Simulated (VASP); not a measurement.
# WAu (P6_3/mmc) in VASP: settings compared, part 2 of 2

VASP 6.6.1. Earlier steps stand in the parts before.

## Step 3: Relaxation of the atoms, PBEsol

File INCAR:

```
SYSTEM = WAu
ALGO = Normal ; EDIFF = 1E-6
EDIFFG = -0.02 ; ENCUT = 520
GGA = PS ; IBRION = 2
ISIF = 2 ; ISMEAR = 1
LASPH = .TRUE. ; LCHARG = .FALSE.
LREAL = .FALSE. ; LWAVE = .FALSE.
NELM = 60 ; NSW = 40
PREC = Accurate ; SIGMA = 0.1
```

File KPOINTS:

```
k-points
0
G
  8 8 5
  0 0 0
```

File POSCAR:

```
WAu
1.0
    3.8746706400      0.0000000000      0.0000000000
   -1.9373353200      3.3555632100      0.0000000000
    0.0000000000      0.0000000000      5.6807456400
W Au
2 2
Direct
    0.6666666700      0.3333333300      0.2500000000
    0.3333333300      0.6666666700      0.7500000000
    0.0000000000      0.0000000000      0.0000000000
    0.0000000000      0.0000000000      0.5000000000
```

Potentials or basis: VASP PAW PBE potentials, release 64 (W_sv, Au).

Started as:

```console
$ cat potpaw_PBE.64/W_sv/POTCAR potpaw_PBE.64/Au/POTCAR > POTCAR
$ mpirun -np 1 vasp_std > vasp.out
```

OUTCAR:

```text
SYSTEM = WAu
   EDIFF = 1E-6
   EDIFFG = -0.02
   ENCUT = 520
   GGA = PS
   IBRION = 2
   ISIF = 2
   ISMEAR = 1
   LASPH = .TRUE.
   LREAL = .FALSE.
   NELM = 60
   NSW = 40
   PREC = Accurate

 ion  position               nearest neighbor table
   1  0.667  0.333  0.250-   3 2.65   4 2.65   3 2.65   4 2.65   3 2.65   4 2.65
   2  0.333  0.667  0.750-   3 2.65   4 2.65   3 2.65   4 2.65   3 2.65   4 2.65
   3  0.000  0.000  0.000-   1 2.65   2 2.65   1 2.65   2 2.65   1 2.65   2 2.65   4 2.84   4 2.84

   4  0.000  0.000  0.500-   1 2.65   2 2.65   1 2.65   2 2.65   1 2.65   2 2.65   3 2.84   3 2.84

  LATTYP: Found a hexagonal cell.
 ALAT       =     3.8746706400
 C/A-ratio  =     1.4661234897

  Lattice vectors:

 A1 = (   3.8746706400,   0.0000000000,   0.0000000000)
 A2 = (  -1.9373353200,   3.3555632100,   0.0000000000)
 A3 = (   0.0000000000,   0.0000000000,   5.6807456400)

Analysis of symmetry for initial positions (statically):
=====================================================================
 Subroutine PRICEL returns:
 Original cell was already a primitive cell.

 Routine SETGRP: Setting up the symmetry group for a
 hexagonal supercell.

 Subroutine GETGRP returns: Found 24 space group operations
 (whereof 12 operations were pure point group operations)
 out of a pool of 24 trial point group operations.

The static configuration has the point symmetry D_3d.
 The point group associated with its full space group is D_6h.

Analysis of symmetry for dynamics (positions and initial velocities):
=====================================================================
 Subroutine PRICEL returns:
 Original cell was already a primitive cell.

 Routine SETGRP: Setting up the symmetry group for a
 hexagonal supercell.

[... 122 lines left out ...]
   EMIN   =  10.00;   EMAX   =-10.00  energy-range for DOS
   EFERMI =   0.00;   METHOD = LEGACY
   ISMEAR =     1;   SIGMA  =   0.10  broadening in eV -4-tet -1-fermi 0-gaus
   EFERMI_NEDOS =   21; number of points for ismear=-14 and -15
   IALGO  =     38    algorithm
   IMIX   =      4    mixing-type and parameters
     AMIX     =   0.40;   BMIX     =  1.00
     AMIX_MAG =   1.60;   BMIX_MAG =  1.00
  volume/ion in A,a.u.               =      18.46       124.61
  Fermi-wavevector in a.u.,A,eV,Ry     =   1.437462  2.716409 28.113670  2.066296
  Thomas-Fermi vector in A             =   2.556537
   LORBIT       =      0    0 simple, 1 ext, 2 COOP (PROOUT), +10 PAW based schemes
   GGA     = PS    functional components
   LHFCALC =     F    Hartree Fock is set to
   AEXX    =    0.0000 exact exchange contribution
   IVDW    =     0    specifies the selected vdW correction
   LEPSILON=     F    determine dielectric tensor
   LRPA    =     F    only Hartree local field effects (RPA)
 conjugate gradient relaxation of ions
 non-spin polarized calculation
 Methfessel and Paxton  Order N= 1 SIGMA  =   0.10
  energy-cutoff  :      520.00
  volume of cell :       73.86
 maximum number of plane-waves:      2007
 NGX is ok and might be reduce to    30
   NGX = 15   NGY = 15   NGZ = 21

 number of electron      50.0000000 magnetization

 Free energy of the ion-electron system (eV)
  ---------------------------------------------------
  ext. energy  EPLUGINS =         0.00000000
  ---------------------------------------------------
  free energy    TOTEN  =       -29.30652751 eV

  energy without entropy =      -29.30342275  energy(sigma->0) =      -29.30549259

 E-fermi :   9.1743     XC(G=0): -12.5517

 val. band max:        9.1702597676   @ k =   0.5000  -0.0000   0.2000
 cond. band min:       9.1965030540   @ k =   0.3750  -0.0000   0.0000
 fundamental gap:      0.0262432864
 Fermi energy:         9.1743248979

 k-point     1 :       0.0000    0.0000    0.0000
  band No.  band energies     occupation
      1     -65.5154      2.00000
      2     -65.5116      2.00000
      3     -29.6962      2.00000
      4     -29.6955      2.00000
      5     -29.6955      2.00000
      6     -29.6652      2.00000
[... 781 lines left out ...]
     29      10.1889     -0.00000
     30      10.6666     -0.00000

 [... further k-points ...]
[... 5 lines left out ...]
  --------------------------------------------------------------------------------------
  -------------------------------------------------------------------------------------
  Total        2.3435925      2.3435925      2.0962669      0.0000000      0.0000000     -0.0000000
  in kB       50.8378439     50.8378440     45.4727904      0.0000000      0.0000000     -0.0000000
  external PRESSURE =      49.0494928 kB  Pullay stress =       0.0000000 kB

 VOLUME and BASIS-vectors are now :
 -----------------------------------------------------------------------------
  energy-cutoff  :      520.00
  volume of cell :       73.86
      direct lattice vectors                 reciprocal lattice vectors
     3.874670640  0.000000000  0.000000000     0.258086452  0.149006283  0.000000000
    -1.937335320  3.355563210  0.000000000     0.000000000  0.298012565  0.000000000
     0.000000000  0.000000000  5.680745640     0.000000000  0.000000000  0.176033229

 POSITION                                       TOTAL-FORCE (eV/Angst)
 -----------------------------------------------------------------------------------
      1.93734      1.11852      1.42019        -0.000000      0.000000      0.000000
     -0.00000      2.23704      4.26056         0.000000      0.000000      0.000000
      0.00000      0.00000      0.00000         0.000000     -0.000000      0.000000
      0.00000      0.00000      2.84037         0.000000     -0.000000      0.000000
 -----------------------------------------------------------------------------------
    total drift:                               -0.000010      0.000006     -0.000000

  FREE ENERGIE OF THE ION-ELECTRON SYSTEM (eV)
  ---------------------------------------------------
  free  energy   TOTEN  =       -29.3065275050 eV

  energy  without entropy=      -29.3034227547  energy(sigma->0) =      -29.30549259

 reached required accuracy - stopping structural energy minimisation
```

OSZICAR:

```text
N       E                     dE             d eps       ncg     rms          rms(c)
DAV:   1     0.521740707163E+03    0.52174E+03   -0.28403E+04  1848   0.177E+03
DAV:   2    -0.822186044402E+01   -0.52996E+03   -0.51738E+03  1958   0.501E+02
DAV:   3    -0.315988879625E+02   -0.23377E+02   -0.22398E+02  2162   0.973E+01
DAV:   4    -0.321532562434E+02   -0.55437E+00   -0.54700E+00  2056   0.150E+01
DAV:   5    -0.321664102800E+02   -0.13154E-01   -0.13143E-01  2094   0.213E+00    0.262E+01
DAV:   6    -0.296843981913E+02    0.24820E+01   -0.64007E+00  1946   0.178E+01    0.119E+01
DAV:   7    -0.293881761951E+02    0.29622E+00   -0.22937E+00  2196   0.789E+00    0.297E+00
DAV:   8    -0.293199752101E+02    0.68201E-01   -0.48277E-01  2082   0.465E+00    0.283E+00
DAV:   9    -0.293081040528E+02    0.11871E-01   -0.39967E-02  2054   0.154E+00    0.519E-01
DAV:  10    -0.293065008402E+02    0.16032E-02   -0.63597E-03  2082   0.566E-01    0.526E-02
DAV:  11    -0.293065281462E+02   -0.27306E-04   -0.12430E-04  2128   0.732E-02    0.159E-02
DAV:  12    -0.293065276218E+02    0.52444E-06   -0.10241E-05  1866   0.211E-02    0.305E-03
DAV:  13    -0.293065275050E+02    0.11678E-06   -0.36741E-07  1116   0.513E-03
   1 F= -.29306528E+02 E0= -.29305493E+02  d E =-.293065E+02
```

It took 61 s on 1 thread of Intel Xeon Platinum 8259CL at 2.50GHz (Skylake/Cascade Lake), shared host; peak memory 0.21 GiB.

What came out:

```yaml
Free_energy: -29.3065 eV
Pressure_after_relaxing: 4.9 GPa
Band_gap_on_the_k_mesh: none (metal or under the smearing width)
```

Stress tensor (GPa, compression positive):
```
5.08 0.00 0.00
0.00 5.08 0.00
0.00 0.00 4.55
```

Final structure:
```yaml
crystal:
  lattice:
    - [3.87467, 0.00000, 0.00000]
    - [-1.93734, 3.35556, 0.00000]
    - [0.00000, 0.00000, 5.68075]
  atoms:
    - { symbol: W, position: [0.66667, 0.33333, 0.25000] }
    - { symbol: W, position: [0.33333, 0.66667, 0.75000] }
    - { symbol: Au, position: [0.00000, 0.00000, 0.00000] }
    - { symbol: Au, position: [0.00000, 0.00000, 0.50000] }
```

Levels at points of the mesh, in eV from the Fermi level:
```
           k point  band 21  band 22  band 23  band 24  band 25  band 26  band 27  band 28  band 29  band 30
(0.00, 0.00, 0.00)    -1.93    -1.93    -0.77     0.03     0.03     0.79     1.53     1.53     1.60     2.10
(0.50, 0.00, 0.00)    -2.11    -1.86    -1.81    -1.56    -0.07     0.36     0.36     1.45     1.64     2.08
```

Caveat: the relaxation stopped at its first step, so nothing moved; the PAW data sets were made with another functional, which shifts forces and pressure a little. Spin-orbit coupling is left out, which matters for the levels of Au, W.

## Step 4: Relaxation of the atoms, PBEsol+D3(BJ)+U

File INCAR:

```
SYSTEM = WAu
ALGO = Fast
EDIFF = 1E-6
EDIFFG = -0.01
ENCUT = 520
GGA = PS
IBRION = 2
ISIF = 2
ISMEAR = 1
IVDW = 12
LASPH = .TRUE.
LCHARG = .FALSE.
LDAU = .TRUE.
LDAUJ = 0 0
LDAUL = 2 2
LDAUPRINT = 1
LDAUTYPE = 2
LDAUU = 8 5.3
LMAXMIX = 4
LREAL = .FALSE.
LWAVE = .FALSE.
NELM = 80
NSW = 40
PREC = Accurate
SIGMA = 0.1
```

KPOINTS is that of step 3.

File POSCAR:

```
WAu
1.0
    3.8746706400      0.0000000000      0.0000000000
   -1.9373353200      3.3555632100      0.0000000000
    0.0000000000      0.0000000000      5.6807456400
W Au
2 2
Selective dynamics
Direct
    0.6666666700      0.3333333300      0.2500000000  F F F
    0.3333333300      0.6666666700      0.7500000000  T T T
    0.0000000000      0.0000000000      0.0000000000  T T T
    0.0000000000      0.0000000000      0.5000000000  T T T
```

Started as:

```console
$ cat potpaw_PBE.64/W_sv/POTCAR potpaw_PBE.64/Au/POTCAR > POTCAR
$ mpirun -np 1 vasp_std > vasp.out
```

It took 1.9 min on 1 thread of Intel Xeon Platinum 8259CL at 2.50GHz (Skylake/Cascade Lake), shared host; peak memory 0.23 GiB.

It converged, with:

```
Free energy                : -10.0791 eV
Pressure after relaxing    : 7.1 GPa
Band gap on the k mesh     : none (metal or under the smearing width)
Dispersion energy per atom : -0.611 eV
```

Stress tensor (GPa, compression positive):
```
6.38 0.00 0.00
0.00 6.38 0.00
0.00 0.00 8.47
```

Final structure:
```yaml
crystal:
  lattice:
    - [3.87467, 0.00000, 0.00000]
    - [-1.93734, 3.35556, 0.00000]
    - [0.00000, 0.00000, 5.68075]
  atoms:
    - { symbol: W, position: [0.66667, 0.33333, 0.25000] }
    - { symbol: W, position: [0.33333, 0.66667, 0.75000] }
    - { symbol: Au, position: [0.00000, 0.00000, 0.00000] }
    - { symbol: Au, position: [0.00000, 0.00000, 0.50000] }
```

Levels at points of the mesh, in eV from the Fermi level:
```csv
k point,band 23,band 24,band 25,band 26,band 27,band 28
"(0.00, 0.00, 0.00)",-1.11,-0.87,-0.87,1.00,2.09,2.09
"(0.50, 0.00, 0.00)",-2.47,-1.31,0.71,1.00,1.50,2.42
```

Eigenvalues of the final occupation matrices:
```tsv
site	spin	trace	eigenvalues
site 1 d	1	1.53	0.06 0.19 0.19 0.54 0.54
site 1 d	2	1.53	0.06 0.19 0.19 0.54 0.54
site 2 d	1	1.53	0.06 0.19 0.19 0.54 0.54
site 2 d	2	1.53	0.06 0.19 0.19 0.54 0.54
site 3 d	1	4.45	0.86 0.86 0.90 0.90 0.92
site 3 d	2	4.45	0.86 0.86 0.90 0.90 0.92
site 4 d	1	4.45	0.86 0.86 0.90 0.90 0.92
site 4 d	2	4.45	0.86 0.86 0.90 0.90 0.92
```

Caveat: the relaxation stopped at its first step, so nothing moved; the PAW data sets were made with another functional, which shifts forces and pressure a little; U without spin polarisation on a metal has little footing; pairwise dispersion overbinds metals, which lowers pressure and volume; the U is typed as a test and isn't derived for this compound. The run has no spin-orbit coupling, so splittings on Au, W are missing.

## Step 5: For comparison

An earlier run on the cell as given: functional PBE; potentials or basis VASP PAW PBE potentials, release 64 (W_sv, Au); cutoff 520 eV; k mesh 8 × 8 × 5; occupations fermi-dirac, width 0.05 eV; no spin polarisation.

- Pressure: 12.4 GPa
- Band gap on the k mesh: none (metal or under the smearing width)

## Step 6: Summary

| task | level | U | cell | cutoff (eV) | smearing | atoms held fixed (from 0) | gap on the mesh (eV) | pressure (GPa) |
| --- | --- | --- | --- | --- | --- | --- | --- | --- |
| relaxation of cell and atoms | PBE | - | relaxed | 600 | methfessel-paxton 0.1 eV | - | none | 0.0 |
| relaxation of the atoms | PBEsol | - | atoms relaxed | 520 | methfessel-paxton 0.1 eV | - | none | 4.9 |
| relaxation of the atoms | PBEsol+D3(BJ)+U | Au d U = 5.3 eV, W d U = 8 eV | atoms relaxed | 520 | methfessel-paxton 0.1 eV | [0] | none | 7.1 |
| single point | PBE | - | as given | 520 | fermi-dirac 0.05 eV | - | none | 12.4 |

Alike in all rows: potentials or basis VASP PAW PBE potentials, release 64 (W_sv, Au); no spin polarisation; k mesh 8 × 8 × 5.

Caveats: the relaxation stopped at its first step, so nothing moved (some runs); the PAW data sets were made with another functional, which shifts forces and pressure a little (some runs); U without spin polarisation on a metal has little footing (some runs); pairwise dispersion overbinds metals, which lowers pressure and volume (some runs); the U is typed as a test and isn't derived for this compound (some runs).

Absolute energies hang on the potentials; compare differences alone.
